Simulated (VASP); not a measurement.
Computed with LDA (Ceperley-Alder, Perdew-Zunger), VASP's LDA PAW potentials (set 64) (plane waves; VASP).

Input for VASP

INCAR:
```
ALGO = Normal
EDIFF = 1E-6
EDIFFG = -0.02
ENCUT = 500
IBRION = 2
ISIF = 3
ISMEAR = 0
LASPH = .TRUE.
LCHARG = .FALSE.
LMAXMIX = 6
LREAL = .FALSE.
LWAVE = .FALSE.
NELM = 100
NSW = 40
PREC = Accurate
PSTRESS = 50
SIGMA = 0.05
SYSTEM = WS2
```

File POSCAR:
```
WS2
1.0
  1.5467536019  -2.6790557963   0.0000000000
  1.5467536019   2.6790557963   0.0000000000
  0.0000000000   0.0000000000  11.5669688900
W S
2 4
Cartesian
  1.5467536019   0.8930203848   2.8917422225
  1.5467536019  -0.8930203848   8.6752266675
  1.5467536019   0.8930203848  10.2435443407
  1.5467536019  -0.8930203848   4.4600598957
  1.5467536019  -0.8930203848   1.3234245493
  1.5467536019   0.8930203848   7.1069089943
```

KPOINTS:
```
Automatic
0
G
  8 8 2
```

POTCAR, in this order: W_sv S (LDA.64 set). Program: vasp_std.

Question: Estimate the energy per atom (σ→0), without the PV term.

Answer: 
| Property | Value |
|---|---|
| energy per atom (σ→0) | -8.737 eV/atom |

**OSZICAR**
```
...
DAV:   8    -0.524266566054E+02    0.14073E+00   -0.68697E-01  1537   0.481E+00    0.214E+00
DAV:   9    -0.524282174985E+02   -0.15609E-02   -0.70475E-02  1604   0.131E+00    0.102E+00
DAV:  10    -0.524248508935E+02    0.33666E-02   -0.29725E-02  1529   0.108E+00    0.276E-01
DAV:  11    -0.524246686661E+02    0.18223E-03   -0.25150E-03  1520   0.298E-01    0.794E-02
DAV:  12    -0.524246473255E+02    0.21341E-04   -0.16691E-04  1579   0.812E-02    0.192E-02
DAV:  13    -0.524246502451E+02   -0.29195E-05   -0.22157E-05  1602   0.251E-02    0.145E-02
DAV:  14    -0.524246493751E+02    0.86996E-06   -0.27866E-06  1228   0.921E-03
   1 F= -.49432992E+02 E0= -.49432992E+02  d E =-.494330E+02
```

The compound is WS2 in the 2H layered structure. It was relaxed first under an external pressure of 5 GPa. With PSTRESS set, F and E0 in the last line of OSZICAR include the PV term, so they are enthalpies; the energy per atom in the table leaves it out.
